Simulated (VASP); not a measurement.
A run of VASP 6.6.1:

File INCAR:

```
PREC = Accurate
ENCUT = 600
EDIFF = 1E-6
ISMEAR = 1
SIGMA = 0.2
LREAL = False
LASPH = True
NELM = 80
ALGO = Normal
ISIF = 3
LWAVE = False
LCHARG = False
GGA = PE
IBRION = 2
NSW = 40
EDIFFG = -0.01
KPAR = 4
```

The input KPOINTS:

```
Automatic mesh
0
Gamma
  10 10 10
```

Contents of POSCAR:

```
Ta3N3O
1.0
    4.4000000000      0.0000000000      0.0000000000
    0.0000000000      4.4000000000      0.0000000000
    0.0000000000      0.0000000000      4.4000000000
Ta N O
3 3 1
Direct
    0.0000000000      0.5000000000      0.5000000000
    0.5000000000      0.0000000000      0.5000000000
    0.5000000000      0.5000000000      0.0000000000
    0.5000000000      0.0000000000      0.0000000000
    0.0000000000      0.5000000000      0.0000000000
    0.0000000000      0.0000000000      0.5000000000
    0.5000000000      0.5000000000      0.5000000000
```

Potentials or basis: VASP PAW PBE potentials, release 64 (Ta_pv, N, O).

The run is started by

```console
$ cat potpaw_PBE.64/Ta_pv/POTCAR potpaw_PBE.64/N/POTCAR potpaw_PBE.64/O/POTCAR > POTCAR
$ mpirun -np 4 vasp_std > vasp.out
```

Hardware: 4 MPI ranks on Intel(R) Xeon(R) Platinum 8259CL CPU @ 2.50GHz (Skylake/Cascade Lake), with other jobs on the host.

**Question.** How long does it take, and how much memory?

**Answer.** Run time: 3 min on 4 MPI ranks on Intel(R) Xeon(R) Platinum 8259CL CPU @ 2.50GHz (Skylake/Cascade Lake), with other jobs on the host, peak memory 0.33 GiB a rank. Counts: scf iterations 42, k points 56, ion steps 4.
